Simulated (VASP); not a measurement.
GaAs (space group P6_3mc): the band gap from VASP (plane waves, PAW) at several levels of theory. Gaps are without spin-orbit coupling. Each level names its cell: its own relaxed one, PBE's, or the starting one. A gap is the smallest over the k-mesh and a band path; hybrids may have named points in place of the path, and GW has the mesh alone.  mBJ is a potential without an energy functional, so only the levels count.

| level | band gap (eV) |
|---|---|
| PBEsol (own cell) | 0.45 |
| r2SCAN (own cell) | 0.97 |
| mBJ (TB09) (PBE cell) | 1.23 |

The cell of the PBEsol (own cell) run:

Space group P6₃mc (No. 186); a = b = 3.9873 Å, c = 6.5725 Å, α = β = 90.00°, γ = 120.00°

```json
[
 {"atom": "Ga", "site": "2b", "symmetry": "3m.", "x": "0.6667", "y": "0.3333", "z": "0.4999"},
 {"atom": "As", "site": "2b", "symmetry": "3m.", "x": "0.3333", "y": "0.6667", "z": "0.3741"}
]
```

Only levels that ran to the end are used. Left out are those held back, those with too coarse a band path, GW runs whose mesh misses a band edge, hybrids' fits of cells that aren't cubic and levels without matching references; a question may draw on a part of the rest.

The structure comes from a computed database's GaAs entry (P6_3mc); how it stands against other phases isn't given here.
